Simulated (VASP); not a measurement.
Computed with PBEsol GGA, VASP's PBE PAW potentials (set 64) (plane waves; VASP).

Input for VASP

### INCAR
```
SYSTEM = TeO2
PREC = Accurate
ENCUT = 560
EDIFF = 1E-09
NELM = 100
ALGO = Normal
LREAL = Auto
LASPH = .TRUE.
ISMEAR = 0
SIGMA = 0.01
GGA = PS
LMAXMIX = 4
LWAVE = .FALSE.
LCHARG = .FALSE.
ISIF = 2
```

**POSCAR**
```
TeO2
5.4132060
  1.0000000000   0.0000000000   0.0000000000
  0.0000000000   1.0386264628   0.0000000000
  0.0000000000   0.0000000000   2.2723302974
Te O
8 16
Cart
  0.5229800000   0.1249052184   0.8715522856
  0.4770200000   0.9137212444   1.4007780118
  0.9770200000   0.9137212444   2.0077174343
  0.0229800000   0.1249052184   0.2646128631
  0.0229800000   0.3944080130   1.4007780118
  0.9770200000   0.6442184498   0.8715522856
  0.4770200000   0.6442184498   0.2646128631
  0.5229800000   0.3944080130   2.0077174343
  0.7206700000   0.4278413988   0.7608670768
  0.2793300000   0.6107850640   1.5114632206
  0.7793300000   0.6107850640   1.8970322255
  0.2206700000   0.4278413988   0.3752980719
  0.2206700000   0.0914718326   1.5114632206
  0.7793300000   0.9471546302   0.7608670768
  0.2793300000   0.9471546302   0.3752980719
  0.7206700000   0.0914718326   1.8970322255
  0.3583800000   0.6917771555   2.2099321075
  0.6416200000   0.3468493072   0.0623981900
  0.1416200000   0.3468493072   1.0737669587
  0.8583800000   0.6917771555   1.1985633387
  0.8583800000   0.8661625386   0.0623981900
  0.1416200000   0.1724639241   2.2099321075
  0.6416200000   0.1724639241   1.1985633387
  0.3583800000   0.8661625386   1.0737669587
```

**KPOINTS**
```
kpoints
0
G
5 5 2
0.5 0.5 0.5
```

POTCAR, in this order: Te O (PBE.64 set). Program: vasp_std.

The resulting files:

**OUTCAR**
```
 ion  position               nearest neighbor table
   1  0.523  0.120  0.384-  23 1.90  14 1.91   9 2.05  24 2.14  19 2.63   2 3.18
   2  0.477  0.880  0.616-  24 1.90  13 1.91  10 2.05  23 2.14  20 2.63   1 3.18
   3  0.977  0.880  0.884-  21 1.90  16 1.91  11 2.05  22 2.14  17 2.63   4 3.18
   4  0.023  0.120  0.116-  22 1.90  15 1.91  12 2.05  21 2.14  18 2.63   3 3.18
   5  0.023  0.380  0.616-  19 1.90  10 1.91  13 2.05  20 2.14  23 2.63   6 3.18
   6  0.977  0.620  0.384-  20 1.90   9 1.91  14 2.05  19 2.14  24 2.63   5 3.18
   7  0.477  0.620  0.116-  17 1.90  12 1.91  15 2.05  18 2.14  21 2.63   8 3.18
   8  0.523  0.380  0.884-  18 1.90  11 1.91  16 2.05  17 2.14  22 2.63   7 3.18
   9  0.721  0.412  0.335-   6 1.91   1 2.05
  10  0.279  0.588  0.665-   5 1.91   2 2.05
  11  0.779  0.588  0.835-   8 1.91   3 2.05
  12  0.221  0.412  0.165-   7 1.91   4 2.05
  13  0.221  0.088  0.665-   2 1.91   5 2.05
  14  0.779  0.912  0.335-   1 1.91   6 2.05
  15  0.279  0.912  0.165-   4 1.91   7 2.05
  16  0.721  0.088  0.835-   3 1.91   8 2.05
  17  0.358  0.666  0.973-   7 1.90   8 2.14   3 2.63
  18  0.642  0.334  0.027-   8 1.90   7 2.14   4 2.63
  19  0.142  0.334  0.473-   5 1.90   6 2.14   1 2.63
  20  0.858  0.666  0.527-   6 1.90   5 2.14   2 2.63
  21  0.858  0.834  0.027-   3 1.90   4 2.14   7 2.63
  22  0.142  0.166  0.973-   4 1.90   3 2.14   8 2.63
  23  0.642  0.166  0.527-   1 1.90   2 2.14   5 2.63
  24  0.358  0.834  0.473-   2 1.90   1 2.14   6 2.63
  LATTYP: Found a simple orthorhombic cell.
 ALAT       =     5.4132060000
 B/A-ratio  =     1.0386264628
 C/A-ratio  =     2.2723302974
 Subroutine PRICEL returns:
 Original cell was already a primitive cell.
 Subroutine GETGRP returns: Found  8 space group operations
The static configuration has the point symmetry S_2 .
 The point group associated with its full space group is D_2h.
The dynamic configuration has the point symmetry S_2 .
 Subroutine INISYM returns: Found  8 space group operations
 Subroutine IBZKPT returns following result:
 Found      9 irreducible k-points:

 Following reciprocal coordinates:
            Coordinates               Weight
  0.100000  0.100000  0.250000      8.000000
  0.300000  0.100000  0.250000      8.000000
  0.500000  0.100000  0.250000      4.000000
  0.100000  0.300000  0.250000      8.000000
  0.300000  0.300000  0.250000      8.000000
  0.500000  0.300000  0.250000      4.000000
  0.100000  0.500000  0.250000      4.000000
  0.300000  0.500000  0.250000      4.000000
  0.500000  0.500000  0.250000      2.000000
   k-points           NKPTS =      9   k-points in BZ     NKDIM =      9   number of bands    NBANDS=     86
   number of dos      NEDOS =    301   number of ions     NIONS =     24
   total plane-waves  NPLWV = 193536
   dimension x,y,z NGX =    42 NGY =   48 NGZ =   96
   dimension x,y,z NGXF=    84 NGYF=   96 NGZF=  192
   ions per type =               8  16
   PREC   = accura    normal or accurate (medium, high low for compatibility)
   ISTART =      0    job   : 0-new  1-cont  2-samecut
   ICHARG =      2    charge: 1-file 2-atom 10-const
   ISPIN  =      1    spin polarized calculation?
   LNONCOLLINEAR =      F non collinear calculations
   LSORBIT =      F    spin-orbit coupling
   INIWAV =      1    electr: 0-lowe 1-rand  2-diag
   ENCUT  =  560.0 eV  41.16 Ry    6.42 a.u.  10.44 10.85 23.73*2*pi/ulx,y,z
   NELM   =    100;   NELMIN=  2; NELMDL= -5     # of ELM steps
   EDIFF  = 0.1E-08   stopping-criterion for ELM
   LREAL  =      T    real-space projection
   NLSPLINE    = F    spline interpolate recip. space projectors
   LMAXMIX     =    4 max onsite mixed and CHGCAR
   VOSKOWN=      0    Vosko Wilk Nusair interpolation
   EDIFFG = 0.1E-07   stopping-criterion for IOM
   NSW    =      0    number of steps for IOM
   NBLOCK =      1;   KBLOCK =      1    inner block; outer block
   IBRION =     -1    ionic relax: 0-MD 1-quasi-New 2-CG
   NFREE  =      0    steps in history (QN), initial steepest desc. (CG)
...
```

**OSZICAR**
```
       N       E                     dE             d eps       ncg     rms          rms(c)
DAV:   1     0.106388746290E+04    0.10639E+04   -0.73704E+04  1548   0.161E+03
DAV:   2    -0.597104986919E+02   -0.11236E+04   -0.10863E+04  1984   0.327E+02
DAV:   3    -0.161006231547E+03   -0.10130E+03   -0.10033E+03  1768   0.106E+02
DAV:   4    -0.163893234077E+03   -0.28870E+01   -0.28736E+01  2056   0.168E+01
DAV:   5    -0.163952758515E+03   -0.59524E-01   -0.59466E-01  1768   0.246E+00    0.751E+01
DAV:   6    -0.137555104635E+03    0.26398E+02   -0.14299E+02  1710   0.400E+01    0.381E+01
DAV:   7    -0.137341474474E+03    0.21363E+00   -0.12275E+01  1752   0.120E+01    0.285E+01
DAV:   8    -0.137291330910E+03    0.50144E-01   -0.78033E-01  1904   0.347E+00    0.977E+00
DAV:   9    -0.137237608257E+03    0.53723E-01   -0.48964E-01  1744   0.236E+00    0.260E+00
DAV:  10    -0.137232681441E+03    0.49268E-02   -0.30405E-02  1792   0.625E-01    0.338E+00
DAV:  11    -0.137229537174E+03    0.31443E-02   -0.18217E-02  1704   0.420E-01    0.419E-01
DAV:  12    -0.137229723250E+03   -0.18608E-03   -0.23269E-03  1720   0.174E-01    0.385E-01
DAV:  13    -0.137229593324E+03    0.12993E-03   -0.54359E-04  1952   0.803E-02    0.337E-01
DAV:  14    -0.137229595461E+03   -0.21377E-05   -0.12102E-04  1896   0.392E-02    0.361E-01
DAV:  15    -0.137229605414E+03   -0.99523E-05   -0.29173E-05  1728   0.183E-02    0.317E-01
DAV:  16    -0.137229607710E+03   -0.22964E-05   -0.62755E-06  1984   0.899E-03    0.247E-01
DAV:  17    -0.137229606245E+03    0.14649E-05   -0.47593E-06  1760   0.708E-03    0.145E-01
DAV:  18    -0.137229606966E+03   -0.72082E-06   -0.28233E-06  1784   0.460E-03    0.729E-02
DAV:  19    -0.137229608048E+03   -0.10821E-05   -0.13767E-06  1784   0.347E-03    0.298E-02
DAV:  20    -0.137229608272E+03   -0.22407E-06   -0.11410E-07  2144   0.105E-03    0.150E-02
DAV:  21    -0.137229608470E+03   -0.19817E-06   -0.78822E-08  1688   0.838E-04    0.798E-03
DAV:  22    -0.137229608724E+03   -0.25356E-06   -0.38216E-08  1864   0.521E-04    0.316E-04
DAV:  23    -0.137229608719E+03    0.49022E-08   -0.84146E-10  1112   0.104E-04    0.119E-04
DAV:  24    -0.137229608715E+03    0.44110E-08   -0.14508E-10   936   0.447E-05    0.181E-04
DAV:  25    -0.137229608722E+03   -0.79726E-08    0.22373E-11   936   0.307E-05    0.348E-05
DAV:  26    -0.137229608724E+03   -0.16953E-08   -0.19040E-11   936   0.190E-05    0.709E-06
DAV:  27    -0.137229608723E+03    0.81491E-09   -0.67107E-12   936   0.987E-06
   1 F= -.13722961E+03 E0= -.13722961E+03  d E =-.747739E-26
```

### OUTCAR
```
------------------------ aborting loop because EDIFF is reached ----------------------------------------
  FORCE on cell =-STRESS in cart. coord.  units (eV):
  Direction    XX          YY          ZZ          XY          YZ          ZX
  --------------------------------------------------------------------------------------
  Total        4.2813649      4.8526287      5.4321938      0.0000000      0.0000000      0.0000000
  in kB       18.3230735     20.7679265     23.2483068      0.0000000      0.0000000      0.0000000
  external PRESSURE =      20.7797689 kB  Pullay stress =       0.0000000 kB
  volume of cell :      374.36
      direct lattice vectors                 reciprocal lattice vectors
     5.413206000  0.000000000  0.000000000     0.184733409  0.000000000  0.000000000
     0.000000000  5.622299000  0.000000000     0.000000000  0.177863184  0.000000000
     0.000000000  0.000000000 12.300592000     0.000000000  0.000000000  0.081296900
 POSITION                                       TOTAL-FORCE (eV/Angst)
 -----------------------------------------------------------------------------------
      2.83100      0.67614      4.71789        -0.510374      0.120656     -0.170997
      2.58221      4.94616      7.58270         0.510374     -0.120656      0.170997
      5.28881      4.94616     10.86819         0.510374     -0.120656     -0.170997
      0.12440      0.67614      1.43240        -0.510374      0.120656      0.170997
      0.12440      2.13501      7.58270        -0.510374     -0.120656      0.170997
      5.28881      3.48729      4.71789         0.510374      0.120656     -0.170997
      2.58221      3.48729      1.43240         0.510374      0.120656      0.170997
      2.83100      2.13501     10.86819        -0.510374     -0.120656     -0.170997
      3.90114      2.31599      4.11873        -0.250006     -0.115220     -0.274951
      1.51207      3.30631      8.18186         0.250006      0.115220      0.274951
      4.21867      3.30631     10.26903         0.250006      0.115220     -0.274951
      1.19453      2.31599      2.03157        -0.250006     -0.115220      0.274951
      1.19453      0.49516      8.18186        -0.250006      0.115220      0.274951
      4.21867      5.12714      4.11873         0.250006     -0.115220     -0.274951
      1.51207      5.12714      2.03157         0.250006     -0.115220      0.274951
      3.90114      0.49516     10.26903        -0.250006      0.115220     -0.274951
      1.93998      3.74473     11.96282        -0.281151      0.172620     -0.478316
      3.47322      1.87757      0.33777         0.281151     -0.172620      0.478316
      0.76662      1.87757      5.81252         0.281151     -0.172620     -0.478316
      4.64659      3.74473      6.48807        -0.281151      0.172620      0.478316
      4.64659      4.68872      0.33777        -0.281151     -0.172620      0.478316
      0.76662      0.93358     11.96282         0.281151      0.172620     -0.478316
      3.47322      0.93358      6.48807         0.281151      0.172620      0.478316
      1.93998      4.68872      5.81252        -0.281151     -0.172620     -0.478316
 -----------------------------------------------------------------------------------
    total drift:                                0.000000     -0.000000     -0.000000
  FREE ENERGIE OF THE ION-ELECTRON SYSTEM (eV)
  ---------------------------------------------------
  free  energy   TOTEN  =      -137.2296087234 eV

  energy  without entropy=     -137.2296087234  energy(sigma->0) =     -137.22960872
```
(Selected blocks of OUTCAR.)

The structure comes from a computed database's TeO2 entry; how it stands against other phases isn't given here. The cell was not relaxed at this level. The run is one of a series of settings (EDIFF = 1E-09, ENCUT = 560, KPOINTS 5×5×2 Γ-centred mesh shifted by (0.5, 0.5, 0.5) against the base run), some of them coarse on purpose.
